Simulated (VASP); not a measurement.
Here is the system:

```xyz
2
Lattice="1.3300 -2.3036 0.0000 1.3300 2.3036 0.0000 0.0000 0.0000 4.9500" Properties=species:S:1:pos:R:3 pbc="T T T"
Zn     1.3300     0.7679     1.2375
Zn     1.3300    -0.7679     3.7125
```

The numbers are results of AM05 GGA, VASP's PBE PAW potentials (set 64) (plane waves; VASP), not measurements. Run with 520 eV cut-off, 14×14×7 Γ-centred mesh, first-order Methfessel-Paxton smearing of 0.10 eV, potentials Zn.

Energy and stress use the plane-wave basis of the starting cell.

Problem. The ions, cell shape and volume are relaxed. What does this cell relax into?

Solution. 
```xyz
2
Lattice="1.3227 -2.2910 0.0000 1.3227 2.2910 0.0000 0.0000 0.0000 4.6389" Properties=species:S:1:pos:R:3 pbc="T T T"
Zn     1.3227     0.7637     1.1597
Zn     1.3227    -0.7637     3.4791
```
Space group P6_3/mmc (194), at a tolerance of 0.03 Å.

Problem. How do energy and volume change from the first to the last step?

Solution. The energy (σ→0) changes by -22.3 meV/atom and the volume by -7.3 %, in 8 ionic steps.

The compound is Zn in the hcp structure. This run relaxes it. Symmetry was kept, so distortions that lower it aren't found.
